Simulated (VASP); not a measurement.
Here is a VASP 6.6.1 calculation.

File INCAR:

```
SYSTEM = Mo2C
  ALGO = Fast
  DIPOL = 0.5 0.5 0.500
  EDIFF = 1E-6
  ENCUT = 520
  GGA = PE
  IDIPOL = 3
  ISIF = 2
  ISMEAR = 0
  IVDW = 12
  LASPH = .TRUE.
  LCHARG = .FALSE.
  LDIPOL = .TRUE.
  LREAL = .FALSE.
  LWAVE = .FALSE.
  NBANDS = 23
  NELM = 80
  PREC = Accurate
  SIGMA = 0.1
```

The input KPOINTS:

```
k-points
0
G
  18 18 1
  0 0 0
```

File POSCAR:

```
Mo2C
1.0
    2.9740639132      0.0000000000      0.0000000000
   -1.4870319566      2.5756149013      0.0000000000
    0.0000000000      0.0000000000     30.0000000000
Mo C
2 1
Direct
    0.3333333333      0.6666666667      0.5390344573
    0.6666666667      0.3333333333      0.4609655427
    0.0000000000      0.0000000000      0.5000000000
```

Potentials or basis: VASP PAW PBE potentials, release 64 (Mo_sv, C).

Run with:

```console
$ cat potpaw_PBE.64/Mo_sv/POTCAR potpaw_PBE.64/C/POTCAR > POTCAR
$ mpirun -np 1 vasp_std > vasp.out
```

Estimate the band gap on the k mesh.

none (metal or under the smearing width).

Estimate the dispersion energy per atom.

-0.309 eV.

Predict the largest force.

0.147 eV/Å.

Forces on the atoms (eV/Å):
```
Mo   0.000  0.000  0.147
Mo   0.000  0.000 -0.147
C    0.000  0.000  0.000
```

The PBE+D3(BJ) single point behind this (3 atoms in its input) needed 2.3 min (wall time) on one MPI rank of Intel Xeon 6975P-C (Granite Rapids). The host was shared with other jobs.
